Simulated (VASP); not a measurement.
Wanted: the native input for a VASP 6.6.1 run.

```yaml
Task: single point
Functional: PBE
Dispersion: D3(BJ)
Potentials_or_basis: VASP PAW PBE potentials, release 64 (B, Bi_d, H)
Cutoff: 520 eV
k_mesh: 9 × 9 × 1
Occupations: gaussian, width 0.02 eV
Spin: no spin polarisation
Dipole_correction: yes
Further_INCAR_settings: ALGO = Normal; EDIFF = 1e-07; NBANDS = 18
```

The structure of BiBH2 lies in POSCAR:

```
BiBH2
1.0
    3.8971091776      0.0000000000      0.0000000000
   -1.9485545888      3.3749955491      0.0000000000
    0.0000000000      0.0000000000     32.0000000000
B Bi H
1 1 2
Direct
    0.3333333333      0.6666666667      0.5098496914
    0.6666666667      0.3333333333      0.4893798049
    0.3333333333      0.6666666667      0.5475133975
    0.6666666667      0.3333333333      0.4332571063
```

The cell was built by a generator and needn't be a form met in nature.

These files were run (other wordings do the same):

INCAR

```
SYSTEM = BiBH2
PREC = Accurate ; ENCUT = 520
EDIFF = 1E-7 ; ISMEAR = 0
SIGMA = 0.02 ; LREAL = .False.
LASPH = .True. ; NELM = 100
ALGO = Normal ; ISIF = 2
LWAVE = .False. ; LCHARG = .False.
LDIPOL = .True. ; IDIPOL = 3
DIPOL = 0.5 0.5 0.495 ; GGA = PE
IVDW = 12 ; NBANDS = 18
```

KPOINTS

```
regular mesh
0
Gamma
  9 9 1
  0 0 0
```

Potentials or basis: VASP PAW PBE potentials, release 64 (B, Bi_d, H).

Run with:

```sh
$ cat potpaw_PBE.64/B/POTCAR potpaw_PBE.64/Bi_d/POTCAR potpaw_PBE.64/H/POTCAR > POTCAR
$ mpirun -np 1 vasp_std > vasp.out
```

Results of the run:

```json
{
  "Largest force": "0.013 eV/Å",
  "Band gap on the k mesh": "1.39 eV, direct",
  "Dispersion energy per atom": "-0.092 eV"
}
```

Caveat: spin-orbit coupling is left out, which as a rule narrows the gap of such compounds by several tenths of an eV.

It took 110 s on 1 thread of AMD EPYC 9R45 96-Core Processor (Zen 5), with other jobs on the host, peak memory 0.54 GiB.
